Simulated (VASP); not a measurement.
Level of theory: revPBE GGA, VASP's PBE PAW potentials (set 64) (plane waves; VASP).

Input for VASP

### INCAR
```
SYSTEM = ZrS2
PREC = Accurate; ENCUT = 520; LREAL = F
LASPH = T
EDIFF = 1E-7; NELM = 100; ALGO = Normal
LMAXMIX = 4
ISMEAR = 0; SIGMA = 0.05
GGA = RE
IBRION = 2; NSW = 30; ISIF = 4
EDIFFG = -0.01
LWAVE = F; LCHARG = F
```

**POSCAR**
```
ZrS2
1
    1.8737633700    -3.2454533814     0.0000000000
    1.8737633700     3.2454533814     0.0000000000
    0.0000000000     0.0000000000     7.8264347444
Zr S
1 2
Direct
  0.0000000000   0.0000000000   0.0000000000
  0.3333330000   0.6666670000   0.1870523942
  0.6666670000   0.3333330000   0.8129476058
```

File KPOINTS:
```
K-points
0
Gamma
  7 7 3
0 0 0
```

POTCAR, in this order: Zr_sv S (PBE.64 set). Program: vasp_std.

What VASP printed:

File OUTCAR:
```
 ion  position               nearest neighbor table
   1  0.000  0.000  0.000-   2 2.61   3 2.61   3 2.61   2 2.61   3 2.61   2 2.61
   2  0.333  0.667  0.187-   1 2.61   1 2.61   1 2.61
   3  0.667  0.333  0.813-   1 2.61   1 2.61   1 2.61
  LATTYP: Found a hexagonal cell.
 ALAT       =     3.7475267601
 C/A-ratio  =     2.0884266465
 Subroutine PRICEL returns:
 Original cell was already a primitive cell.
 Subroutine GETGRP returns: Found 12 space group operations
The static configuration has the point symmetry D_3d.
The dynamic configuration has the point symmetry D_3d.
 Subroutine INISYM returns: Found 12 space group operations
 Subroutine IBZKPT returns following result:
 Found     20 irreducible k-points:

 Following reciprocal coordinates:
            Coordinates               Weight
  0.000000  0.000000  0.000000      1.000000
  0.142857  0.000000  0.000000      6.000000
  0.285714  0.000000  0.000000      6.000000
  0.428571  0.000000  0.000000      6.000000
  0.142857  0.142857  0.000000      6.000000
  0.285714  0.142857  0.000000     12.000000
  0.428571  0.142857  0.000000      6.000000
  0.285714  0.285714  0.000000      6.000000
  0.000000  0.000000  0.333333      2.000000
  0.142857  0.000000  0.333333      6.000000
  0.000000  0.142857  0.333333      6.000000
  0.285714  0.000000  0.333333      6.000000
  0.000000  0.285714  0.333333      6.000000
  0.428571  0.000000  0.333333      6.000000
  0.000000  0.428571  0.333333      6.000000
  0.142857  0.142857  0.333333     12.000000
  0.285714  0.142857  0.333333     12.000000
 -0.142857  0.428571  0.333333     12.000000
  0.428571  0.142857  0.333333     12.000000
  0.285714  0.285714  0.333333     12.000000
   k-points           NKPTS =     20   k-points in BZ     NKDIM =     20   number of bands    NBANDS=     16
   number of dos      NEDOS =    301   number of ions     NIONS =      3
...
```

OSZICAR:
```
       N       E                     dE             d eps       ncg     rms          rms(c)
DAV:   1     0.190396639633E+03    0.19040E+03   -0.11439E+04   640   0.132E+03
DAV:   2    -0.980510072435E+01   -0.20020E+03   -0.19782E+03   848   0.301E+02
DAV:   3    -0.226685813419E+02   -0.12863E+02   -0.12579E+02  1200   0.738E+01
DAV:   4    -0.229363207966E+02   -0.26774E+00   -0.26769E+00   856   0.102E+01
DAV:   5    -0.229483807402E+02   -0.12060E-01   -0.12060E-01  1072   0.157E+00    0.149E+01
DAV:   6    -0.206284909762E+02    0.23199E+01   -0.98789E+00   760   0.170E+01    0.806E+00
DAV:   7    -0.205933375197E+02    0.35153E-01   -0.64780E-01   992   0.494E+00    0.379E+00
DAV:   8    -0.205985524207E+02   -0.52149E-02   -0.10227E-01   872   0.219E+00    0.635E-01
DAV:   9    -0.205999337719E+02   -0.13814E-02   -0.13212E-02   936   0.792E-01    0.486E-01
DAV:  10    -0.205999846251E+02   -0.50853E-04   -0.18099E-03   864   0.303E-01    0.198E-01
DAV:  11    -0.205998966647E+02    0.87960E-04   -0.50174E-04   840   0.171E-01    0.522E-02
DAV:  12    -0.205998319436E+02    0.64721E-04   -0.17049E-04   888   0.885E-02    0.463E-02
DAV:  13    -0.205998070054E+02    0.24938E-04   -0.37249E-05   920   0.406E-02    0.555E-03
DAV:  14    -0.205998061465E+02    0.85887E-06   -0.19614E-06  1064   0.905E-03    0.149E-03
DAV:  15    -0.205998059298E+02    0.21672E-06   -0.33633E-07   840   0.457E-03    0.122E-03
DAV:  16    -0.205998060042E+02   -0.74445E-07   -0.31523E-08   600   0.139E-03
   1 F= -.20599806E+02 E0= -.20599806E+02  d E =-.205998E+02
       N       E                     dE             d eps       ncg     rms          rms(c)
DAV:   1    -0.206088421392E+02   -0.90362E-02   -0.74723E-01   640   0.486E+00    0.692E-01
DAV:   2    -0.206094455419E+02   -0.60340E-03   -0.33447E-02   680   0.117E+00    0.272E-01
DAV:   3    -0.206091124531E+02    0.33309E-03   -0.11292E-03  1056   0.221E-01    0.183E-01
DAV:   4    -0.206089142007E+02    0.19825E-03   -0.13359E-03   720   0.213E-01    0.510E-02
DAV:   5    -0.206088960292E+02    0.18172E-04   -0.99992E-05   824   0.656E-02    0.262E-02
DAV:   6    -0.206088783749E+02    0.17654E-04   -0.42682E-05   880   0.374E-02    0.928E-03
DAV:   7    -0.206088726816E+02    0.56933E-05   -0.93832E-06   864   0.180E-02    0.377E-03
DAV:   8    -0.206088707920E+02    0.18896E-05   -0.14083E-06   984   0.626E-03    0.377E-03
DAV:   9    -0.206088700593E+02    0.73275E-06   -0.48246E-07   840   0.491E-03    0.149E-03
DAV:  10    -0.206088699885E+02    0.70756E-07   -0.20593E-07   712   0.263E-03
   2 F= -.20608870E+02 E0= -.20608870E+02  d E =-.906398E-02
       N       E                     dE             d eps       ncg     rms          rms(c)
DAV:   1    -0.206140271082E+02   -0.51570E-02   -0.14724E+00   640   0.683E+00    0.100E+00
DAV:   2    -0.206152190365E+02   -0.11919E-02   -0.65814E-02   680   0.163E+00    0.392E-01
DAV:   3    -0.206145539229E+02    0.66511E-03   -0.22269E-03  1064   0.310E-01    0.264E-01
DAV:   4    -0.206141540705E+02    0.39985E-03   -0.27250E-03   728   0.303E-01    0.725E-02
DAV:   5    -0.206141169245E+02    0.37146E-04   -0.20150E-04   824   0.935E-02    0.375E-02
DAV:   6    -0.206140799366E+02    0.36988E-04   -0.87737E-05   880   0.539E-02    0.132E-02
DAV:   7    -0.206140669466E+02    0.12990E-04   -0.19374E-05   864   0.257E-02    0.555E-03
DAV:   8    -0.206140631555E+02    0.37911E-05   -0.29103E-06   976   0.872E-03    0.569E-03
DAV:   9    -0.206140616854E+02    0.14701E-05   -0.10407E-06   880   0.703E-03    0.212E-03
DAV:  10    -0.206140615532E+02    0.13226E-06   -0.48683E-07   896   0.392E-03    0.935E-04
DAV:  11    -0.206140615638E+02   -0.10587E-07   -0.79404E-08   376   0.208E-03
   3 F= -.20614062E+02 E0= -.20614062E+02  d E =-.142556E-01
       N       E                     dE             d eps       ncg     rms          rms(c)
DAV:   1    -0.206266724933E+02   -0.12611E-01   -0.55929E-01   640   0.585E+00    0.633E-01
DAV:   2    -0.206187924280E+02    0.78801E-02   -0.30468E-02   736   0.120E+00    0.297E-01
DAV:   3    -0.206172283307E+02    0.15641E-02   -0.33351E-03   856   0.368E-01    0.141E-01
DAV:   4    -0.206166320666E+02    0.59626E-03   -0.12896E-03   856   0.238E-01    0.474E-02
DAV:   5    -0.206165303333E+02    0.10173E-03   -0.16432E-04   864   0.748E-02    0.252E-02
DAV:   6    -0.206164605744E+02    0.69759E-04   -0.48675E-05   872   0.413E-02    0.104E-02
DAV:   7    -0.206164385953E+02    0.21979E-04   -0.19595E-05   888   0.257E-02    0.651E-03
DAV:   8    -0.206164328651E+02    0.57302E-05   -0.40493E-06   912   0.123E-02    0.353E-03
DAV:   9    -0.206164320962E+02    0.76888E-06   -0.11574E-06   984   0.599E-03    0.936E-04
DAV:  10    -0.206164320571E+02    0.39072E-07   -0.80988E-08   568   0.192E-03
   4 F= -.20616432E+02 E0= -.20616432E+02  d E =-.237049E-02
       N       E                     dE             d eps       ncg     rms          rms(c)
DAV:   1    -0.206243289992E+02   -0.78969E-02   -0.39287E-01   640   0.491E+00    0.530E-01
DAV:   2    -0.206187875234E+02    0.55415E-02   -0.21598E-02   744   0.101E+00    0.250E-01
DAV:   3    -0.206176970854E+02    0.10904E-02   -0.22891E-03   848   0.309E-01    0.118E-01
DAV:   4    -0.206172711563E+02    0.42593E-03   -0.91338E-04   832   0.200E-01    0.399E-02
DAV:   5    -0.206171946993E+02    0.76457E-04   -0.11604E-04   864   0.628E-02    0.211E-02
DAV:   6    -0.206171407455E+02    0.53954E-04   -0.35072E-05   856   0.340E-02    0.876E-03
DAV:   7    -0.206171233436E+02    0.17402E-04   -0.14719E-05   904   0.214E-02    0.555E-03
DAV:   8    -0.206171188899E+02    0.44537E-05   -0.29910E-06   904   0.103E-02    0.299E-03
DAV:   9    -0.206171182771E+02    0.61276E-06   -0.86103E-07   992   0.501E-03    0.790E-04
DAV:  10    -0.206171182477E+02    0.29448E-07   -0.57435E-08   488   0.159E-03
   5 F= -.20617118E+02 E0= -.20617118E+02  d E =-.305668E-02
       N       E                     dE             d eps       ncg     rms          rms(c)
DAV:   1    -0.206171591878E+02   -0.40911E-04   -0.20664E-03   640   0.356E-01    0.383E-02
DAV:   2    -0.206171304192E+02    0.28769E-04   -0.11214E-04   752   0.728E-02    0.181E-02
DAV:   3    -0.206171249312E+02    0.54881E-05   -0.12086E-05   848   0.222E-02    0.848E-03
DAV:   4    -0.206171227852E+02    0.21460E-05   -0.47171E-06   832   0.144E-02    0.294E-03
DAV:   5    -0.206171222327E+02    0.55252E-06   -0.62975E-07   808   0.453E-03    0.153E-03
DAV:   6    -0.206171218350E+02    0.39770E-06   -0.20000E-07   736   0.242E-03    0.621E-04
DAV:   7    -0.206171217073E+02    0.12766E-06   -0.88787E-08   624   0.159E-03    0.381E-04
DAV:   8    -0.206171216679E+02    0.39377E-07   -0.20354E-08   392   0.789E-04
   6 F= -.20617122E+02 E0= -.20617122E+02  d E =-.306010E-02
       N       E                     dE             d eps       ncg     rms          rms(c)
DAV:   1    -0.206171435412E+02   -0.21834E-04   -0.41457E-03   640   0.364E-01    0.494E-02
DAV:   2    -0.206171459381E+02   -0.23968E-05   -0.18310E-04   680   0.868E-02    0.204E-02
DAV:   3    -0.206171443225E+02    0.16156E-05   -0.66373E-06  1032   0.168E-02    0.137E-02
DAV:   4    -0.206171435764E+02    0.74602E-06   -0.66923E-06   720   0.152E-02    0.359E-03
DAV:   5    -0.206171434157E+02    0.16074E-06   -0.50478E-07   856   0.468E-03    0.189E-03
DAV:   6    -0.206171432899E+02    0.12579E-06   -0.21170E-07   640   0.269E-03    0.731E-04
DAV:   7    -0.206171432569E+02    0.33014E-07   -0.53692E-08   392   0.151E-03
   7 F= -.20617143E+02 E0= -.20617143E+02  d E =-.215889E-04
```

### OUTCAR
```
------------------------ aborting loop because EDIFF is reached ----------------------------------------
  FORCE on cell =-STRESS in cart. coord.  units (eV):
  Direction    XX          YY          ZZ          XY          YZ          ZX
  --------------------------------------------------------------------------------------
  Total       -0.0140906     -0.0140906     -0.0153002      0.0000000      0.0000000      0.0000000
  in kB       -0.2371684     -0.2371684     -0.2575278      0.0000000      0.0000000      0.0000000
  external PRESSURE =      -0.2439549 kB  Pullay stress =       0.0000000 kB
  volume of cell :       95.19
      direct lattice vectors                 reciprocal lattice vectors
     1.855389755 -3.213629343  0.000000000     0.269485157 -0.155587327 -0.000000000
     1.855389755  3.213629343 -0.000000000     0.269485157  0.155587327  0.000000000
    -0.000000000 -0.000000000  7.982210014    -0.000000000  0.000000000  0.125278588
 POSITION                                       TOTAL-FORCE (eV/Angst)
 -----------------------------------------------------------------------------------
     -0.00000     -0.00000      7.98221        -0.000000     -0.000000      0.000000
      1.85539      1.07121      1.44881         0.000000      0.000000     -0.003482
      1.85539     -1.07121      6.53340         0.000000      0.000000      0.003482
 -----------------------------------------------------------------------------------
    total drift:                               -0.000000      0.000000      0.000000
  FREE ENERGIE OF THE ION-ELECTRON SYSTEM (eV)
  ---------------------------------------------------
  free  energy   TOTEN  =       -20.6171432569 eV

  energy  without entropy=      -20.6171432569  energy(sigma->0) =      -20.61714326

 reached required accuracy - stopping structural energy minimisation
```
(Selected blocks of OUTCAR.)

CONTCAR:
```
ZrS2
   1.00000000000000
     1.8553897550134151   -3.2136293432569683    0.0000000000000000
     1.8553897550134151    3.2136293432569683   -0.0000000000000000
    -0.0000000000000000   -0.0000000000000000    7.9822100137001879
  Zr              S
     1     2
Direct
     0.0000000000000000    0.0000000000000000    1.0000000000000000
     0.3333330000000032    0.6666669999999968    0.1815044218764446
     0.6666669999999968    0.3333330000000032    0.8184955781235554
```

Without a dispersion term in the relaxation, distances and binding between the weakly bound layers, chains or molecules are unreliable, and so is what depends on them.

The compound is ZrS2 in the 1T layered structure. This cell is one point of a volume scan, at 1.03 of the reference volume. Symmetry was kept, so distortions that lower it aren't found.
